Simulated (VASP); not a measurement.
Here is the system:

```xyz
2
Lattice="0.0000 2.2232 2.2232 2.2232 0.0000 2.2232 2.2232 2.2232 0.0000" Properties=species:S:1:pos:R:3 pbc="T T T"
Ta     0.0000     0.0000     0.0000
C      2.2232     2.2232     2.2232
```

Computed with SCAN meta-GGA, VASP's PBE PAW potentials (set 64) (plane waves; VASP). Numerical set-up: 520 eV cut-off, 16×16×16 Γ-centred mesh, tetrahedra with Blöchl corrections, potentials Ta_pv C.

**Question.** Give the energies of bands 5 to 10 at the high-symmetry points, in eV from the Fermi level.

**Answer.** 
| band | Γ | X | U | L | W |
|---|---|---|---|---|---|
| 5 | -1.42 | -4.93 | -6.27 | -9.28 | -5.71 |
| 6 | -1.42 | -4.75 | -5.21 | -5.89 | -5.29 |
| 7 | -1.42 | -1.95 | -4.16 | -5.89 | -5.29 |
| 8 | -0.58 | -1.95 | -0.68 | 2.82 | 1.68 |
| 9 | -0.58 | 2.60 | 3.28 | 2.82 | 1.68 |
| 10 | -0.58 | 4.25 | 4.17 | 3.85 | 4.26 |

It has no gap at this level: it comes out as a metal or semimetal.

The compound is TaC in the rock salt structure. It was relaxed first. The electron count is odd and the run is not spin-polarised, which forces a metal.
